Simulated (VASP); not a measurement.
A convergence study with VASP on PbS (rock salt): one setting is varied, all else stays as given below, so the limit is that of these other settings.

```xyz
2
Lattice="0.0000 2.9700 2.9700 2.9700 0.0000 2.9700 2.9700 2.9700 0.0000" Properties=species:S:1:pos:R:3 pbc="T T T"
Pb     0.0000     0.0000     0.0000
S      2.9700     2.9700     2.9700
```

Level of theory: PBE GGA, VASP's PBE PAW potentials (set 64) (plane waves; VASP). The tightest run used: 550 eV cut-off, 16×16×16 Γ-centred mesh, Gaussian smearing of 0.010 eV, potentials Pb_d S. The Γ modes come from density-functional perturbation theory without LO–TO splitting, so the optical mode here is the transverse one.

The reference is 16×16×16 mesh, which took about 20 core-minutes. Costs are core time on shared hosts, one run each; read them as rough ratios.

### Question
Of the settings 4×4×4 mesh; 6×6×6 mesh; 8×8×8 mesh; 10×10×10 mesh; 12×12×12 mesh; 14×14×14 mesh; 16×16×16 mesh, which is the lowest that keeps the difference from the reference in highest Γ mode (cm⁻¹) within 2 from there on, and what does it cost?

### Answer
10×10×10 mesh; its cost over the reference is about 1/3.
```csv
setting,difference in highest Γ mode (cm⁻¹),cost over the reference
4×4×4 mesh,72.4,about 1/10
6×6×6 mesh,20.1,about 1/8
8×8×8 mesh,5.4,about 1/5
10×10×10 mesh,1.8,about 1/3
12×12×12 mesh,0.6,about 1/2
14×14×14 mesh,0.2,within a factor of 2
16×16×16 mesh,0.0,reference
```

Left out are rungs that failed or repeat a setting and relaxations that didn't move; long series are thinned to 24 rows.

The compound is PbS in the rock salt structure. The cell was not relaxed at this level.
